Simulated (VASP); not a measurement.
# Pd2BrCl4 (a cell with a defect) in VASP: notebook

Runs on Pd2BrCl4 (a cell with a defect). Level: PBE. Tasks: single point.

Program: VASP 6.6.1. These are calculated values, not measurements. Logs are shortened: lines on timing, memory, paths and dates and some standing lists are left out, and cuts for length are marked.

## Step 1: Starting point

The cell holds a defect, 7 atoms: a = 3.952 Å, b = 3.542 Å, c = 12.233 Å, α = 90.87°, β = 89.99°, γ = 88.60°.

The cell was built by a generator and needn't be a form met in nature.

## Step 2: Single point, PBE

Input file INCAR:

```
SYSTEM = Pd2BrCl4
PREC     = Accurate       ! precision mode
ENCUT    = 520            ! plane-wave cutoff, eV
EDIFF    = 1E-6           ! SCF threshold, eV
ISMEAR   = -1             ! smearing method
SIGMA    = 0.1            ! smearing width, eV
LREAL    = .False.        ! projectors in reciprocal space
LASPH    = .True.         ! aspherical terms in the spheres
NELM     = 60             ! most SCF steps
ALGO     = Fast           ! electronic algorithm
ISIF     = 2              ! what is computed and relaxed
LWAVE    = .False.        ! write WAVECAR
LCHARG   = .False.        ! write CHGCAR
GGA      = PE             ! functional
NBANDS   = 36             ! bands
```

Input file KPOINTS:

```
Automatic mesh
0
Gamma
  4 4 2
  0 0 0
```

Input file POSCAR:

```
Pd2BrCl4
1.0
    3.9521810000      0.0489530000      0.0006240000
    0.0429150000      3.5418880000     -0.0273890000
    0.0018000000     -0.0902050000     12.2328110000
Pd Cl Br
2 4 1
Direct
    0.9844249829      0.5888089709      0.9975276825
    0.4605832207      0.0266145033      0.4892136845
    0.1391398302      0.0318658487      0.1287132574
    0.3143724592      0.5204107733      0.6320619490
    0.6803668576      0.5066967099      0.3650794872
    0.7813274583      0.9483279871      0.8799827126
    0.7866902830      0.1214795472      0.6829532728
```

Potentials or basis: VASP PAW PBE potentials, release 64 (Pd, Cl, Br).

Started as:

```
$ cat potpaw_PBE.64/Pd/POTCAR potpaw_PBE.64/Cl/POTCAR potpaw_PBE.64/Br/POTCAR > POTCAR
$ mpirun -np 1 vasp_std > vasp.out
```

OUTCAR:

```text
SYSTEM = Pd2BrCl4
   PREC = Accurate
   ENCUT = 520
   EDIFF = 1E-6
   ISMEAR = -1
   LREAL = .False.
   LASPH = .True.
   NELM = 60
   ISIF = 2
   GGA = PE

 ion  position               nearest neighbor table
   1  0.984  0.589  0.998-   6 2.08   3 2.32   3 2.62   6 2.80
   2  0.461  0.027  0.489-   5 2.47   5 2.51   4 2.51   4 2.60   7 2.72
   3  0.139  0.032  0.129-   1 2.32   1 2.62
   4  0.314  0.520  0.632-   7 2.40   2 2.51   2 2.60   7 2.63
   5  0.680  0.507  0.365-   2 2.47   2 2.51
   6  0.781  0.948  0.880-   1 2.08   7 2.50   1 2.80
   7  0.787  0.121  0.683-   4 2.40   6 2.50   4 2.63   2 2.72

  LATTYP: Found a triclinic cell.
 ALAT       =     3.9524842115
 B/A-ratio  =     3.6853753543
 C/A-ratio  =     0.8962094919
 COS(alpha) =     0.0006103042
 COS(beta)  =     0.0244971137
 COS(gamma) =     0.5428650106

  Lattice vectors:

 A1 = (  -3.9521810000,  -0.0489530000,  -0.0006240000)
 A2 = (  -7.9061620000,  -0.0077010000, -12.2340590000)
 A3 = (  -0.0429150000,  -3.5418880000,   0.0273890000)

Analysis of symmetry for initial positions (statically):
=====================================================================
 Subroutine PRICEL returns:
 Original cell was already a primitive cell.

 Routine SETGRP: Setting up the symmetry group for a
 triclinic supercell.

 Subroutine GETGRP returns: Found  1 space group operations
 (whereof  1 operations were pure point group operations)
 out of a pool of  2 trial point group operations.

The static configuration has the point symmetry C_1 .

Analysis of symmetry for dynamics (positions and initial velocities):
=====================================================================
 Subroutine PRICEL returns:
 Original cell was already a primitive cell.

 Routine SETGRP: Setting up the symmetry group for a
 triclinic supercell.

 Subroutine GETGRP returns: Found  1 space group operations
 (whereof  1 operations were pure point group operations)
 out of a pool of  2 trial point group operations.

The dynamic configuration has the point symmetry C_1 .

 Subroutine INISYM returns: Found  1 space group operations
 (whereof  1 operations are pure point group operations),
 and found     1 'primitive' translations

----------------------------------------------------------------------------------------

                                     Primitive cell

  volume of cell :     171.2016

  direct lattice vectors                    reciprocal lattice vectors
     3.952181000  0.048953000  0.000624000     0.253062843 -0.003066678 -0.000059851
     0.042915000  3.541888000 -0.027389000    -0.003498150  0.282393789  0.002082892
     0.001800000 -0.090205000 12.232811000    -0.000020741  0.000632430  0.081752026

  length of vectors
     3.952484212  3.542253867 12.233143715     0.253081431  0.282423135  0.081754475

  position of ions in fractional coordinates (direct lattice)
     0.984424983  0.588808971  0.997527682
     0.460583221  0.026614503  0.489213685
     0.139139830  0.031865849  0.128713257
     0.314372459  0.520410773  0.632061949
     0.680366858  0.506696710  0.365079487
     0.781327458  0.948327987  0.879982713
     0.786690283  0.121479547  0.682953273

  ion indices of the primitive-cell ions
   primitive index   ion index
                 1           1
                 2           2
                 3           3
                 4           4
                 5           5
                 6           6
                 7           7

----------------------------------------------------------------------------------------

 KPOINTS: Automatic mesh

Automatic generation of k-mesh.
 Grid dimensions read from file:
 generate k-points for:    4    4    2

 Generating k-lattice:

  Cartesian coordinates                     Fractional coordinates (reciprocal lattice)
     0.063265711 -0.000766670 -0.000014963     0.250000000 -0.000000000  0.000000000
    -0.000874538  0.070598447  0.000520723    -0.000000000  0.250000000  0.000000000
    -0.000010371  0.000316215  0.040876013     0.000000000  0.000000000  0.500000000

  Length of vectors
     0.063270358  0.070605784  0.040877238

  Shift w.r.t. Gamma in fractional coordinates (k-lattice)
     0.000000000  0.000000000  0.000000000

 Subroutine IBZKPT returns following result:
 ===========================================

 Found     20 irreducible k-points:

 Following reciprocal coordinates:
            Coordinates               Weight
  0.000000  0.000000  0.000000      1.000000
  0.250000 -0.000000  0.000000      2.000000
  0.500000 -0.000000  0.000000      1.000000
  0.000000  0.250000  0.000000      2.000000
  0.250000  0.250000  0.000000      2.000000
  0.500000  0.250000  0.000000      2.000000
[... 12 lines left out ...]
  0.250000  0.500000  0.500000      2.000000
  0.500000  0.500000  0.500000      1.000000
   k-points           NKPTS =     20   k-points in BZ     NKDIM =     20   number of bands    NBANDS=     36
[... 53 lines left out ...]
  ---------------------------------------------------
  ext. energy  EPLUGINS =         0.00000000
  ---------------------------------------------------
  free energy    TOTEN  =       -18.21881636 eV

  energy without entropy =      -18.07706034  energy(sigma->0) =      -18.14793835

 E-fermi :   2.6211     XC(G=0):  -8.9229

 val. band max:        2.5348783179   @ k =   0.5000   0.5000   0.0000
 cond. band min:       2.6424407252   @ k =   0.5000  -0.0000   0.0000
 fundamental gap:      0.1075624073
 Fermi energy:         2.6210632865

 k-point     1 :       0.0000    0.0000    0.0000
  band No.  band energies     occupation
      1     -15.3133      2.00000
      2     -13.6431      2.00000
      3     -12.1975      2.00000
      4     -12.0295      2.00000
      5     -11.2995      2.00000
      6      -4.1306      2.00000
[... 28 lines left out ...]
     35       9.5499      0.00000
     36      10.5594      0.00000

 k-point     2 :       0.2500   -0.0000    0.0000
  band No.  band energies     occupation
      1     -14.9615      2.00000
      2     -13.6330      2.00000
      3     -12.1627      2.00000
      4     -12.0137      2.00000
      5     -11.9010      2.00000
      6      -4.3019      2.00000
[... 28 lines left out ...]
     35       9.5482      0.00000
     36       9.7716      0.00000

 k-point     3 :       0.5000   -0.0000    0.0000
  band No.  band energies     occupation
      1     -14.3310      2.00000
      2     -13.7789      2.00000
      3     -12.6842      2.00000
      4     -12.0379      2.00000
      5     -11.9984      2.00000
      6      -4.1799      2.00000
[... 28 lines left out ...]
     35       9.5954      0.00000
     36      10.2141      0.00000

 k-point     4 :       0.0000    0.2500    0.0000
  band No.  band energies     occupation
      1     -14.9553      2.00000
      2     -13.5528      2.00000
      3     -12.0647      2.00000
      4     -11.9517      2.00000
      5     -11.6627      2.00000
      6      -4.1812      2.00000
[... 28 lines left out ...]
     35      10.1760      0.00000
     36      10.4586      0.00000

 k-point     5 :       0.2500    0.2500    0.0000
  band No.  band energies     occupation
      1     -14.6777      2.00000
      2     -13.5360      2.00000
      3     -12.0476      2.00000
      4     -11.9653      2.00000
      5     -11.9044      2.00000
      6      -4.4669      2.00000
[... 499 lines left out ...]
 k-point    18 :      -0.0000    0.5000    0.5000
  band No.  band energies     occupation
      1     -14.4297      2.00000
      2     -13.5342      2.00000
      3     -12.1572      2.00000
      4     -11.8992      2.00000
      5     -11.8774      2.00000
      6      -4.2075      2.00000
[... 28 lines left out ...]
     35      10.1125      0.00000
     36      10.8045      0.00000

 k-point    19 :       0.2500    0.5000    0.5000
  band No.  band energies     occupation
      1     -14.2053      2.00000
      2     -13.5088      2.00000
      3     -12.2472      2.00000
      4     -11.8597      2.00000
      5     -11.8422      2.00000
      6      -4.5205      2.00000
[... 28 lines left out ...]
     35       9.8872      0.00000
     36      10.4463      0.00000

 k-point    20 :       0.5000    0.5000    0.5000
  band No.  band energies     occupation
      1     -13.9023      2.00000
      2     -13.5080      2.00000
      3     -12.4003      2.00000
      4     -11.8188      2.00000
      5     -11.8069      2.00000
      6      -4.9025      2.00000
[... 28 lines left out ...]
     35       9.8856      0.00000
     36      10.1801      0.00000

------------------------ aborting loop because EDIFF is reached ----------------------------------------

  FORCE on cell =-STRESS in cart. coord.  units (eV):
  Direction    XX          YY          ZZ          XY          YZ          ZX
  --------------------------------------------------------------------------------------
  -------------------------------------------------------------------------------------
  Total        8.5641408      4.3017125      3.3610652     -1.0966345     -4.5475787      2.3461731
  in kB       80.1468467     40.2572424     31.4542675    -10.2627689    -42.5581622     21.9564792
  external PRESSURE =      50.6194522 kB  Pullay stress =       0.0000000 kB

 VOLUME and BASIS-vectors are now :
 -----------------------------------------------------------------------------
  energy-cutoff  :      520.00
  volume of cell :      171.20
      direct lattice vectors                 reciprocal lattice vectors
     3.952181000  0.048953000  0.000624000     0.253062843 -0.003066678 -0.000059851
     0.042915000  3.541888000 -0.027389000    -0.003498150  0.282393789  0.002082892
     0.001800000 -0.090205000 12.232811000    -0.000020741  0.000632430  0.081752026

 POSITION                                       TOTAL-FORCE (eV/Angst)
 -----------------------------------------------------------------------------------
      3.91769      2.04370     12.18705         0.801903     -3.058843      2.357391
      1.82233      0.07268      5.98402         0.569088     -0.310275     -0.036429
      0.55151      0.10807      1.57374        -0.202739      0.688106     -0.751785
      1.26593      1.80161      7.71784        -0.842595      1.833924     -2.152962
      2.71134      1.79504      4.45249        -0.556045      0.192051      0.781726
      3.13023      3.31774     10.73918        -0.372412      1.932796     -0.179235
      3.11559      0.40717      8.35160         0.602798     -1.277760     -0.018705
 -----------------------------------------------------------------------------------
    total drift:                               -0.000670      0.000017     -0.000839

  FREE ENERGIE OF THE ION-ELECTRON SYSTEM (eV)
  ---------------------------------------------------
  free  energy   TOTEN  =       -18.2188163634 eV

  energy  without entropy=      -18.0770603448  energy(sigma->0) =      -18.14793835
```

It took 2.9 min on 1 thread of Intel Xeon Platinum 8559C (Emerald Rapids), shared host; peak memory 0.33 GiB.

What came out:

| Quantity | Value |
| --- | --- |
| Free energy | -18.2188 eV |
| Pressure | 5.1 GPa |
| Largest force | 3.944 eV/Å |
| Band gap on the k mesh | none (metal or under the smearing width) |

Forces in eV/Å, atoms in the order of the input:
```
Pd   0.802 -3.059  2.357
Pd   0.569 -0.310 -0.036
Cl  -0.203  0.688 -0.752
Cl  -0.843  1.834 -2.153
Cl  -0.556  0.192  0.782
Cl  -0.372  1.933 -0.179
Br   0.603 -1.278 -0.019
```

Levels at points of the mesh, in eV from the Fermi level:
| k point | band 23 | band 24 | band 25 | band 26 | band 27 | band 28 | band 29 | band 30 | band 31 | band 32 |
| --- | --- | --- | --- | --- | --- | --- | --- | --- | --- | --- |
| (0.00, 0.00, 0.00) | -1.13 | -1.00 | -0.74 | -0.63 | -0.34 | 0.17 | 0.59 | 0.77 | 3.24 | 4.34 |
| (0.50, 0.00, 0.00) | -1.13 | -0.98 | -0.75 | -0.68 | -0.61 | 0.02 | 0.20 | 0.64 | 5.00 | 5.30 |
| (0.00, 0.50, 0.00) | -1.45 | -1.22 | -1.15 | -0.98 | -0.73 | -0.24 | 0.32 | 1.00 | 4.22 | 5.26 |
| (0.50, 0.50, 0.00) | -1.11 | -0.92 | -0.73 | -0.50 | -0.09 | 0.36 | 0.71 | 1.23 | 4.46 | 4.54 |
| (0.00, 0.00, 0.50) | -1.13 | -0.96 | -0.73 | -0.67 | -0.33 | 0.16 | 0.62 | 0.75 | 3.47 | 3.94 |
| (0.50, 0.00, 0.50) | -1.10 | -1.00 | -0.79 | -0.72 | -0.62 | 0.05 | 0.20 | 0.67 | 4.94 | 5.22 |
| (0.00, 0.50, 0.50) | -1.45 | -1.21 | -1.12 | -0.99 | -0.76 | -0.26 | 0.31 | 1.06 | 4.24 | 5.20 |
| (0.50, 0.50, 0.50) | -1.07 | -0.97 | -0.74 | -0.48 | -0.11 | 0.35 | 0.74 | 1.19 | 4.51 | 4.54 |

Caveat: the k mesh is coarse (spacing up to 0.44 Å⁻¹), so the values aren't converged; an odd number of electrons without spin polarisation forces a metal; a magnetic or distorted state may lie lower.

## Step 3: Single point, PBE

Input file INCAR:

```
SYSTEM = Pd2BrCl4
PREC = Accurate
ENCUT = 520
EDIFF = 1E-7
ISMEAR = -1
SIGMA = 0.1
LREAL = .FALSE.
LASPH = .TRUE.
NELM = 80
ALGO = Fast
ISIF = 2
LWAVE = .FALSE.
LCHARG = .FALSE.
GGA = PE
NBANDS = 36
```

Input file KPOINTS:

```
regular mesh
0
G
  4 4 2
  0 0 0
```

Input file POSCAR:

```
Pd2BrCl4
1.0
    3.9521810000      0.0489530000      0.0006240000
    0.0429150000      3.5418880000     -0.0273890000
    0.0018000000     -0.0902050000     12.2328110000
Pd Cl Br
2 4 1
Direct
    1.0185001055      0.5547655265      1.0019289049
    0.4591405235      0.0474541223      0.4772517304
    0.1122307568      0.0829100877      0.1064716681
    0.2467579781      0.5990690646      0.6154212573
    0.6618082182      0.4741640268      0.3713250299
    0.7507564865      0.9500273591      0.8905857229
    0.8069616292      0.0952008467      0.7027983929
```

Potentials or basis: VASP PAW PBE potentials, release 64 (Pd, Cl, Br).

Started as:

```
$ cat potpaw_PBE.64/Pd/POTCAR potpaw_PBE.64/Cl/POTCAR potpaw_PBE.64/Br/POTCAR > POTCAR
$ mpirun -np 1 vasp_std > vasp.out
```

Run time: 1.8 min. Hardware: 1 thread of Intel Xeon Platinum 8559C (Emerald Rapids), shared host; peak memory 0.33 GiB.

The run converged. Its results:

```
Free energy            : -18.8322 eV
Pressure               : 6.9 GPa
Largest force          : 2.933 eV/Å
Band gap on the k mesh : none (metal or under the smearing width)
```

Forces in eV/Å, atoms in the order of the input:
```
Pd  -0.730  0.313 -1.053
Pd  -0.575 -1.351  2.173
Cl   0.877 -1.371  2.149
Cl   0.809 -0.473 -2.780
Cl   0.315  1.570 -0.813
Cl  -0.179  0.729  0.406
Br  -0.517  0.583 -0.082
```

Stress tensor (GPa, compression positive):
```
 5.29 -0.39  0.61
-0.39  7.72 -5.66
 0.61 -5.66  7.57
```

Levels at points of the mesh, in eV from the Fermi level:
| k point | band 25 | band 26 | band 27 | band 28 | band 29 | band 30 |
| --- | --- | --- | --- | --- | --- | --- |
| (0.00, 0.00, 0.00) | -0.97 | -0.74 | -0.24 | 0.14 | 0.71 | 0.90 |
| (0.50, 0.00, 0.00) | -0.96 | -0.82 | -0.70 | 0.27 | 0.56 | 0.94 |
| (0.00, 0.50, 0.00) | -1.46 | -0.93 | -0.81 | -0.27 | 0.38 | 0.91 |
| (0.50, 0.50, 0.00) | -0.95 | -0.64 | -0.58 | -0.15 | 0.44 | 0.75 |
| (0.00, 0.00, 0.50) | -0.93 | -0.74 | -0.23 | 0.13 | 0.69 | 0.91 |
| (0.50, 0.00, 0.50) | -0.95 | -0.85 | -0.73 | 0.30 | 0.56 | 0.94 |
| (0.00, 0.50, 0.50) | -1.45 | -0.93 | -0.82 | -0.30 | 0.40 | 0.91 |
| (0.50, 0.50, 0.50) | -0.97 | -0.65 | -0.59 | -0.13 | 0.43 | 0.76 |

Caveat: the k mesh is coarse (spacing up to 0.44 Å⁻¹), so the values aren't converged; an odd number of electrons without spin polarisation forces a metal; a magnetic or distorted state may lie lower.

## Step 4: Single point, PBE

Input file INCAR:

```
SYSTEM = Pd2BrCl4
PREC     = Accurate       ! precision mode
ENCUT    = 520            ! plane-wave cutoff, eV
EDIFF    = 1E-6           ! SCF threshold, eV
ISMEAR   = -1             ! smearing method
SIGMA    = 0.1            ! smearing width, eV
LREAL    = .False.        ! projectors in reciprocal space
LASPH    = .True.         ! aspherical terms in the spheres
NELM     = 60             ! most SCF steps
ALGO     = Fast           ! electronic algorithm
ISIF     = 2              ! what is computed and relaxed
LWAVE    = .False.        ! write WAVECAR
LCHARG   = .False.        ! write CHGCAR
GGA      = PE             ! functional
NBANDS   = 36             ! bands
```

Input file KPOINTS:

```
Automatic mesh
0
Gamma
  4 4 2
  0 0 0
```

Input file POSCAR:

```
Pd2BrCl4
1.0
    3.9521810000      0.0489530000      0.0006240000
    0.0429150000      3.5418880000     -0.0273890000
    0.0018000000     -0.0902050000     12.2328110000
Pd Cl Br
2 4 1
Direct
    1.0441689516      0.5272459099      1.0030836884
    0.4536084806      0.0549576539      0.4714855141
    0.1108185369      0.0829530368      0.1050858098
    0.2006352583      0.6623756815      0.5784953770
    0.6520005037      0.4882363280      0.3707418889
    0.7164005256      0.9775546396      0.9031650379
    0.8208251315      0.0752977637      0.7206152483
```

Started as:

```
$ cat potpaw_PBE.64/Pd/POTCAR potpaw_PBE.64/Cl/POTCAR potpaw_PBE.64/Br/POTCAR > POTCAR
$ mpirun -np 1 vasp_std > vasp.out
```

It took 2.3 min on 1 thread of Intel Xeon Platinum 8559C (Emerald Rapids), shared host; peak memory 0.33 GiB.

It converged, with:

```
Free energy            : -18.8040 eV
Pressure               : 8.9 GPa
Largest force          : 5.081 eV/Å
Band gap on the k mesh : none (metal or under the smearing width)
```

Forces in eV/Å, atoms in the order of the input:
```
Pd  -1.517  3.069 -2.548
Pd  -0.452 -0.110  0.652
Cl   1.310 -3.252  3.678
Cl   0.004 -2.000 -0.070
Cl   0.814  1.786 -1.520
Cl   0.020  0.166  0.293
Br  -0.179  0.341 -0.484
```

Stress tensor (GPa, compression positive):
```
 4.23  1.70 -1.12
 1.70  9.60 -7.61
-1.12 -7.61 12.97
```

Levels at points of the mesh, in eV from the Fermi level:
| k point | band 24 | band 25 | band 26 | band 27 | band 28 | band 29 | band 30 | band 31 | band 32 | band 33 |
| --- | --- | --- | --- | --- | --- | --- | --- | --- | --- | --- |
| (0.00, 0.00, 0.00) | -1.14 | -0.87 | -0.62 | -0.43 | 0.43 | 0.85 | 1.07 | 3.40 | 4.84 | 5.47 |
| (0.50, 0.00, 0.00) | -0.90 | -0.78 | -0.63 | -0.28 | 0.65 | 0.84 | 1.06 | 5.64 | 5.98 | 6.14 |
| (0.00, 0.50, 0.00) | -1.49 | -1.33 | -0.86 | -0.46 | -0.22 | 0.78 | 0.97 | 5.55 | 6.18 | 6.71 |
| (0.50, 0.50, 0.00) | -1.20 | -0.95 | -0.63 | -0.42 | -0.21 | 0.43 | 0.97 | 3.52 | 4.88 | 5.41 |
| (0.00, 0.00, 0.50) | -1.12 | -0.88 | -0.61 | -0.43 | 0.36 | 0.82 | 1.12 | 3.47 | 4.70 | 5.67 |
| (0.50, 0.00, 0.50) | -0.96 | -0.72 | -0.67 | -0.30 | 0.65 | 0.84 | 1.06 | 5.60 | 5.94 | 6.12 |
| (0.00, 0.50, 0.50) | -1.50 | -1.31 | -0.86 | -0.46 | -0.25 | 0.77 | 1.00 | 5.53 | 6.19 | 6.73 |
| (0.50, 0.50, 0.50) | -1.20 | -0.96 | -0.64 | -0.42 | -0.19 | 0.44 | 0.97 | 3.52 | 4.82 | 5.41 |

Caveat: the k mesh is coarse (spacing up to 0.44 Å⁻¹), so the values aren't converged; an odd number of electrons without spin polarisation forces a metal; a magnetic or distorted state may lie lower.
